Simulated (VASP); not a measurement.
Method: r2SCAN meta-GGA, VASP's PBE PAW potentials (set 64) (plane waves; VASP 6.6.1).

VASP ran on this input.

**POSCAR**
```
CrN
1.0
  0.0000000000   2.1990626023   2.1990626023
  2.1990626023   0.0000000000   2.1990626023
  2.1990626023   2.1990626023   0.0000000000
Cr N
1 1
Cart
  0.0000000000   0.0000000000   0.0000000000
  1.0995313012   1.0995313012   1.0995313012
```

File KPOINTS:
```
Automatic mesh
0
Gamma
13 13 13
0 0 0
```

INCAR:
```
SYSTEM = CrN
PREC = Accurate
ENCUT = 520
EDIFF = 1E-6
NELM = 100
ALGO = Normal
LREAL = .FALSE.
LASPH = .TRUE.
ISMEAR = 1
SIGMA = 0.1
METAGGA = R2SCAN
LMIXTAU = .TRUE.
LMAXMIX = 4
ISPIN = 2
MAGMOM = 2.3 -0.1
LORBIT = 10
LWAVE = .FALSE.
LCHARG = .FALSE.
IBRION = 2
ISIF = 3
NSW = 60
EDIFFG = -0.01
```

POTCAR, in this order: Cr_pv N (PBE.64 set). Program: vasp_std.

What VASP printed:

OSZICAR:
```
       N       E                     dE             d eps       ncg     rms          rms(c)
DAV:   1     0.135784339537E+03    0.13578E+03   -0.97471E+03  4368   0.143E+03
DAV:   2    -0.252958021363E+02   -0.16108E+03   -0.15259E+03  4503   0.389E+02
DAV:   3    -0.343198032382E+02   -0.90240E+01   -0.88362E+01  5260   0.101E+02
DAV:   4    -0.344958007272E+02   -0.17600E+00   -0.17541E+00  5215   0.138E+01
DAV:   5    -0.344988659809E+02   -0.30653E-02   -0.30637E-02  6009   0.156E+00    0.252E+01
DAV:   6    -0.263725265084E+02    0.81263E+01   -0.43575E+01  5115   0.939E+01    0.167E+01
DAV:   7    -0.254929521790E+02    0.87957E+00   -0.10189E+01  4684   0.507E+01    0.725E+00
DAV:   8    -0.255422559414E+02   -0.49304E-01   -0.47895E-01  4916   0.801E+00    0.380E+00
DAV:   9    -0.255571577279E+02   -0.14902E-01   -0.13271E-01  5408   0.397E+00    0.292E+00
DAV:  10    -0.255615162651E+02   -0.43585E-02   -0.11691E-02  4835   0.133E+00    0.185E+00
DAV:  11    -0.255605445268E+02    0.97174E-03   -0.19895E-03  5148   0.472E-01    0.129E+00
DAV:  12    -0.255613583676E+02   -0.81384E-03   -0.26311E-03  5581   0.505E-01    0.136E-01
DAV:  13    -0.255615104475E+02   -0.15208E-03   -0.38040E-04  4439   0.212E-01    0.113E-01
DAV:  14    -0.255615137579E+02   -0.33104E-05   -0.42779E-05  4808   0.608E-02    0.497E-02
DAV:  15    -0.255615119551E+02    0.18028E-05   -0.14686E-05  5284   0.406E-02    0.374E-02
DAV:  16    -0.255615143053E+02   -0.23502E-05   -0.21937E-06  4022   0.175E-02    0.402E-03
DAV:  17    -0.255615140198E+02    0.28552E-06   -0.38314E-07  2224   0.609E-03
   1 F= -.25561514E+02 E0= -.25561483E+02  d E =-.255615E+02  mag=     2.1398
       N       E                     dE             d eps       ncg     rms          rms(c)
DAV:   1    -0.255619613109E+02   -0.44701E-03   -0.89742E-03  4658   0.153E+00    0.395E-01
DAV:   2    -0.255615793212E+02    0.38199E-03   -0.23509E-03  4770   0.773E-01    0.332E-01
DAV:   3    -0.255615305308E+02    0.48790E-04   -0.22862E-04  5156   0.225E-01    0.347E-02
DAV:   4    -0.255615274357E+02    0.30951E-05   -0.41478E-05  4588   0.487E-02    0.428E-02
DAV:   5    -0.255615243169E+02    0.31188E-05   -0.30187E-06  4940   0.271E-02    0.408E-02
DAV:   6    -0.255615181726E+02    0.61444E-05   -0.32799E-06  4314   0.174E-02    0.141E-02
DAV:   7    -0.255615206144E+02   -0.24419E-05   -0.22386E-06  3514   0.166E-02    0.370E-03
DAV:   8    -0.255615196609E+02    0.95357E-06   -0.65128E-07  2214   0.111E-02
   2 F= -.25561520E+02 E0= -.25561483E+02  d E =-.564107E-05  mag=     2.1379
       N       E                     dE             d eps       ncg     rms          rms(c)
DAV:   1    -0.255615887889E+02   -0.68174E-04   -0.11621E-03  4673   0.550E-01    0.150E-01
DAV:   2    -0.255615396073E+02    0.49182E-04   -0.30934E-04  4774   0.280E-01    0.130E-01
DAV:   3    -0.255615258353E+02    0.13772E-04   -0.29398E-05  5145   0.809E-02    0.126E-02
DAV:   4    -0.255615233813E+02    0.24540E-05   -0.55162E-06  4618   0.176E-02    0.159E-02
DAV:   5    -0.255615240076E+02   -0.62628E-06   -0.41567E-07  2304   0.106E-02
   3 F= -.25561524E+02 E0= -.25561489E+02  d E =-.998776E-05  mag=     2.1387
```

### OUTCAR
```
------------------------ aborting loop because EDIFF is reached ----------------------------------------
  FORCE on cell =-STRESS in cart. coord.  units (eV):
  Direction    XX          YY          ZZ          XY          YZ          ZX
  --------------------------------------------------------------------------------------
  Total        0.0048338      0.0048338      0.0048338      0.0000000      0.0000000      0.0000000
  in kB        0.3644732      0.3644732      0.3644732      0.0000000      0.0000000      0.0000000
  external PRESSURE =       0.3644732 kB  Pullay stress =       0.0000000 kB
  volume of cell :       21.25
      direct lattice vectors                 reciprocal lattice vectors
     0.000000000  2.198370328  2.198370328    -0.227441207  0.227441207  0.227441207
     2.198370328 -0.000000000  2.198370328     0.227441207 -0.227441207  0.227441207
     2.198370328  2.198370328  0.000000000     0.227441207  0.227441207 -0.227441207
 POSITION                                       TOTAL-FORCE (eV/Angst)
 -----------------------------------------------------------------------------------
      0.00000      0.00000      0.00000         0.000000      0.000000      0.000000
      1.09919      1.09919      1.09919        -0.000000     -0.000000     -0.000000
 -----------------------------------------------------------------------------------
    total drift:                               -0.000005     -0.000005     -0.000005
  FREE ENERGIE OF THE ION-ELECTRON SYSTEM (eV)
  ---------------------------------------------------
  free  energy   TOTEN  =       -25.5615240076 eV

  energy  without entropy=      -25.5614203860  energy(sigma->0) =      -25.56148947

 total charge

# of ion       s       p       d       tot
------------------------------------------
    1        0.605   6.389   4.229  11.223
    2        1.272   2.519   0.000   3.790
--------------------------------------------------
tot          1.877   8.907   4.229  15.013

 magnetization (x)

# of ion       s       p       d       tot
------------------------------------------
    1        0.148   0.015   2.159   2.323
    2       -0.010  -0.122   0.000  -0.132
--------------------------------------------------
tot          0.139  -0.107   2.159   2.191

 reached required accuracy - stopping structural energy minimisation
```
(Selected blocks of OUTCAR.)

File CONTCAR:
```
CrN
   1.00000000000000
     0.0000000000000000    2.1983703277089046    2.1983703277089046
     2.1983703277089046   -0.0000000000000000    2.1983703277089046
     2.1983703277089046    2.1983703277089046    0.0000000000000000
  Cr              N
     1     1
Direct
     0.0000000000000000    0.0000000000000000    0.0000000000000000
     0.2500000000000000    0.2500000000000000    0.2500000000000000
```

The structure was generated: CrN was put into the zinc blende type (F-43m), which need not be its known phase. This run relaxes it with ferromagnetic order, the only order of the Cr moments that this one-formula cell allows; antiferromagnetic orders, which may lie lower, weren't tried. Symmetry was kept, so distortions that lower it aren't found. The start is the result of an earlier pass.
